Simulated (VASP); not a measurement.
Consider the following.

```
CELL_PARAMETERS angstrom
      3.80047     0.00000     0.00000
     -1.90023     3.29130     0.00000
      0.00000     0.00000     7.07909
ATOMIC_POSITIONS crystal
  Si 0.00000 0.00000 0.00000
  Te 0.33333 0.66667 0.77341
  Te 0.66667 0.33333 0.22659
```
Cell charge -0.1.

These are PBE GGA, VASP's PBE PAW potentials (set 64) (plane waves; VASP) values and carry that method's errors. Numerical set-up: NELECT = 16.1, 400 eV cut-off, 8×8×4 Γ-centred mesh, Gaussian smearing of 0.050 eV, potentials Si Te.

The cell is charged, with a uniform compensating background.

Q: Give the force on each atom (eV/Å).

A: 
```tsv
atom	Fx	Fy	Fz
Si1	0.000	0.000	0.000
Te2	0.000	0.000	-0.175
Te3	0.000	0.000	0.175
```

Q: Give the stress tensor in GPa (positive for a compressed cell).

A: 
```
2.40  0.00  0.00
0.00  2.40  0.00
0.00  0.00  3.34
```
The pressure is its mean diagonal, 2.71 GPa.

The structure comes from a computed database's SiTe2 entry (P-3m1); how it stands against other phases isn't given here. The cell was not relaxed at this level. The run is one of a series of settings (ISMEAR = 0, NELECT = 16.1, SIGMA = 0.05 against the base run), some of them coarse on purpose.
